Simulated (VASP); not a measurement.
# HgTe (F-43m) in VASP: single point with LDA

Aim: the single point of HgTe with LDA.

Program: VASP 6.6.1. These are calculated values, not measurements. Logs are shortened: lines on timing, memory, paths and dates and some standing lists are left out, and cuts for length are marked.

## (1) The cell of the first run

The structure is cubic, space group F-43m (No. 216). Conventional cell: a = 6.436 Å, b = 6.436 Å, c = 6.436 Å, α = 90.00°, β = 90.00°, γ = 90.00°. Within 3.7 Å of Hg (site symmetry -43m) lie 4 Te at 2.79 Å. Within 3.7 Å of Te (site symmetry -43m) lie 4 Hg at 2.79 Å.

## (2) Single point, LDA

INCAR

```
SYSTEM = HgTe
PREC = Accurate
ENCUT = 520
EDIFF = 1E-7
ISMEAR = -1
SIGMA = 0.02
LREAL = Auto
LASPH = .TRUE.
NELM = 80
ALGO = Normal
ISIF = 2
LWAVE = .FALSE.
LCHARG = .FALSE.
NBANDS = 86
```

KPOINTS

```
Automatic mesh
0
G
  4 4 4
  0 0 0
```

POSCAR

```
HgTe
1.0
    0.0000000000      6.4358242727     -6.4358242727
    6.4358242727      6.4358242727      0.0000000000
    6.4358242727      0.0000000000     -6.4358242727
Hg Te
8 8
Direct
    0.0000000000      0.0000000000      0.0000000000
    0.0000000000      0.5000000000      0.0000000000
    0.5000000000      0.5000000000      0.0000000000
    0.5000000000      0.0000000000      0.0000000000
    0.0000000000      0.5000000000      0.5000000000
    0.0000000000      0.0000000000      0.5000000000
    0.5000000000      0.0000000000      0.5000000000
    0.5000000000      0.5000000000      0.5000000000
    0.8750000000      0.3750000000      0.8750000000
    0.8750000000      0.8750000000      0.8750000000
    0.3750000000      0.8750000000      0.8750000000
    0.3750000000      0.3750000000      0.8750000000
    0.8750000000      0.8750000000      0.3750000000
    0.8750000000      0.3750000000      0.3750000000
    0.3750000000      0.3750000000      0.3750000000
    0.3750000000      0.8750000000      0.3750000000
```

Potentials or basis: VASP PAW LDA potentials, release 64 (Hg, Te).

Run with:

```bash
> cat potpaw_LDA.64/Hg/POTCAR potpaw_LDA.64/Te/POTCAR > POTCAR
> mpirun -np 1 vasp_std > vasp.out
```

OUTCAR:

```text
SYSTEM = HgTe
   PREC = Accurate
   ENCUT = 520
   EDIFF = 1E-7
   ISMEAR = -1
   LREAL = Auto
   LASPH = .TRUE.
   NELM = 80
   ISIF = 2

 ion  position               nearest neighbor table
   1  0.000  0.000  0.000-   9 2.79  10 2.79  11 2.79  13 2.79
   2  0.000  0.500  0.000-   9 2.79  10 2.79  12 2.79  14 2.79
   3  0.500  0.500  0.000-   9 2.79  11 2.79  12 2.79  15 2.79
   4  0.500  0.000  0.000-  10 2.79  11 2.79  12 2.79  16 2.79
   5  0.000  0.500  0.500-   9 2.79  13 2.79  14 2.79  15 2.79
   6  0.000  0.000  0.500-  10 2.79  13 2.79  14 2.79  16 2.79
[... 8 lines left out ...]
  15  0.375  0.375  0.375-   3 2.79   5 2.79   7 2.79   8 2.79
  16  0.375  0.875  0.375-   4 2.79   6 2.79   7 2.79   8 2.79
[... 6 lines left out ...]
 A1 = (   0.0000000000,   6.4358242727,  -6.4358242727)
 A2 = (   6.4358242727,   6.4358242727,   0.0000000000)
 A3 = (   6.4358242727,   0.0000000000,  -6.4358242727)

Analysis of symmetry for initial positions (statically):
=====================================================================
 Subroutine PRICEL returns following result:

  LATTYP: Found a face centered cubic cell.
 ALAT       =     6.4358242727

  Lattice vectors:

 A1 = (   0.0000000000,   3.2179121363,  -3.2179121363)
 A2 = (   3.2179121363,   3.2179121363,   0.0000000000)
 A3 = (   3.2179121363,   0.0000000000,  -3.2179121363)

   8 primitive cells build up your supercell.

 Routine SETGRP: Setting up the symmetry group for a
 face centered cubic supercell.

 Subroutine GETGRP returns: Found 24 space group operations
 (whereof 24 operations were pure point group operations)
 out of a pool of 48 trial point group operations.

The static configuration has the point symmetry T_d .

Analysis of symmetry for dynamics (positions and initial velocities):
=====================================================================
 Subroutine PRICEL returns following result:

  LATTYP: Found a face centered cubic cell.
 ALAT       =     6.4358242727

  Lattice vectors:

 A1 = (   0.0000000000,   3.2179121363,  -3.2179121363)
 A2 = (   3.2179121363,   3.2179121363,   0.0000000000)
 A3 = (   3.2179121363,   0.0000000000,  -3.2179121363)

   8 primitive cells build up your supercell.

 Routine SETGRP: Setting up the symmetry group for a
 face centered cubic supercell.

 Subroutine GETGRP returns: Found 24 space group operations
 (whereof 24 operations were pure point group operations)
 out of a pool of 48 trial point group operations.

[... 87 lines left out ...]
   IBRION =     -1    ionic relax: 0-MD 1-quasi-New 2-CG
   NFREE  =      0    steps in history (QN), initial steepest desc. (CG)
   ISIF   =      2    stress and relaxation
   ISYM   =      2    0-nonsym 1-usesym 2-fastsym
   POTIM  = 0.5000    time-step for ionic-motion
   TEBEG  =    0.0;   TEEND  =   0.0 temperature during run
   PSTRESS=    0.0 pullay stress
   NELECT =     144.0000    total number of electrons
   NUPDOWN=      -1.0000    fix difference up-down
   EMIN   =  10.00;   EMAX   =-10.00  energy-range for DOS
   EFERMI =   0.00;   METHOD = LEGACY
   ISMEAR =    -1;   SIGMA  =   0.02  broadening in eV -4-tet -1-fermi 0-gaus
   EFERMI_NEDOS =   21; number of points for ismear=-14 and -15
   IALGO  =     38    algorithm
   IMIX   =      4    mixing-type and parameters
     AMIX     =   0.40;   BMIX     =  1.00
     AMIX_MAG =   1.60;   BMIX_MAG =  1.00
  volume/ion in A,a.u.               =      33.32       224.86
  Fermi-wavevector in a.u.,A,eV,Ry     =   1.058233  1.999771 15.236594  1.119858
  Thomas-Fermi vector in A             =   2.193535
   LORBIT       =      0    0 simple, 1 ext, 2 COOP (PROOUT), +10 PAW based schemes
   GGA     = CA    functional components
   LHFCALC =     F    Hartree Fock is set to
   AEXX    =    0.0000 exact exchange contribution
   IVDW    =     0    specifies the selected vdW correction
   LEPSILON=     F    determine dielectric tensor
   LRPA    =     F    only Hartree local field effects (RPA)
 non-spin polarized calculation
  energy-cutoff  :      520.00
  volume of cell :      533.14
 maximum number of plane-waves:     14398
 NGX is ok and might be reduce to    70
   NGX = 33   NGY = 33   NGZ = 33

 number of electron     143.9999998 magnetization

 Free energy of the ion-electron system (eV)
  ---------------------------------------------------
  ext. energy  EPLUGINS =         0.00000000
  ---------------------------------------------------
  free energy    TOTEN  =       -40.29240360 eV

  energy without entropy =      -40.29120454  energy(sigma->0) =      -40.29180407

 E-fermi :   3.0592     XC(G=0):  -9.1570

 val. band max:        3.0453590780   @ k =   0.0000   0.0000   0.0000
 cond. band min:       3.6439943625   @ k =   0.0000   0.0000   0.0000
 fundamental gap:      0.5986352844
 Fermi energy:         3.0592483454

 k-point     1 :       0.0000    0.0000    0.0000
  band No.  band energies     occupation
      1      -9.0912      2.00000
      2      -8.5000      2.00000
      3      -8.5000      2.00000
      4      -8.5000      2.00000
      5      -8.5000      2.00000
      6      -8.2927      2.00000
[... 685 lines left out ...]
     83       6.5684      0.00000
     84       6.5684      0.00000
 [bands above 84 left out]

------------------------ aborting loop because EDIFF is reached ----------------------------------------

  FORCE on cell =-STRESS in cart. coord.  units (eV):
  Direction    XX          YY          ZZ          XY          YZ          ZX
  --------------------------------------------------------------------------------------
  -------------------------------------------------------------------------------------
  Total        0.8797098      0.8797098      0.8797098      0.0000000      0.0000000      0.0000000
  in kB        2.6436716      2.6436716      2.6436716      0.0000000      0.0000000      0.0000000
  external PRESSURE =       2.6436716 kB  Pullay stress =       0.0000000 kB

 VOLUME and BASIS-vectors are now :
 -----------------------------------------------------------------------------
  energy-cutoff  :      520.00
  volume of cell :      533.14
      direct lattice vectors                 reciprocal lattice vectors
     0.000000000  6.435824273 -6.435824273    -0.077690126  0.077690126 -0.077690126
     6.435824273  6.435824273  0.000000000     0.077690126  0.077690126  0.077690126
     6.435824273  0.000000000 -6.435824273     0.077690126 -0.077690126 -0.077690126

 POSITION                                       TOTAL-FORCE (eV/Angst)
 -----------------------------------------------------------------------------------
      0.00000      0.00000      0.00000         0.000000      0.000000      0.000000
      3.21791      3.21791      0.00000         0.000000      0.000000      0.000000
      3.21791      6.43582     -3.21791         0.000000      0.000000      0.000000
      0.00000      3.21791     -3.21791         0.000000      0.000000      0.000000
      6.43582      3.21791     -3.21791         0.000000      0.000000      0.000000
      3.21791      0.00000     -3.21791         0.000000      0.000000      0.000000
[... 8 lines left out ...]
      4.82687      4.82687     -4.82687        -0.000000     -0.000000      0.000000
      8.04478      8.04478     -4.82687         0.000000     -0.000000     -0.000000
 -----------------------------------------------------------------------------------
    total drift:                               -0.000001     -0.000001      0.000001

  FREE ENERGIE OF THE ION-ELECTRON SYSTEM (eV)
  ---------------------------------------------------
  free  energy   TOTEN  =       -40.2924036039 eV

  energy  without entropy=      -40.2912045400  energy(sigma->0) =      -40.29180407
```

stdout:

```text
POSCAR found type information on POSCAR HgTe
 POSCAR found :  2 types and      16 ions
 scaLAPACK will be used
 LDA part: xc-table for (Slater(with rela. corr.)+CA(PZ))
 , standard interpolation
 POSCAR, INCAR and KPOINTS ok, starting setup
 FFT: planning ... GRIDC
 FFT: planning ... GRID_SOFT
 FFT: planning ... GRID
 WAVECAR not read
 entering main loop
```

It took 15 min on 1 thread of AMD EPYC 7R43 (Zen 3), shared host; peak memory 0.56 GiB.

Results:

```yaml
Free_energy: -40.2924 eV
Pressure: 0.3 GPa
Band_gap_on_the_k_mesh: zero (filled and empty bands touch)
```

Levels at points of the mesh, in eV from the Fermi level:
```tsv
k point	band 69	band 70	band 71	band 72	band 73	band 74	band 75	band 76
(0.00, 0.00, 0.00)	-1.04	-0.85	-0.01	-0.01	-0.01	0.58	0.58	0.58
(0.50, 0.00, 0.00)	-0.58	-0.58	-0.58	-0.58	0.77	0.77	2.10	2.10
(0.50, 0.50, 0.00)	-1.06	-1.06	-1.06	-1.06	1.91	1.91	2.06	2.06
```

Caveat: semilocal functionals underestimate gaps, and a narrow one can read as zero; spin-orbit coupling is left out, which moves the levels of the heavy elements.

The gap in the log of VASP goes by the Fermi energy; the results here count the filled bands.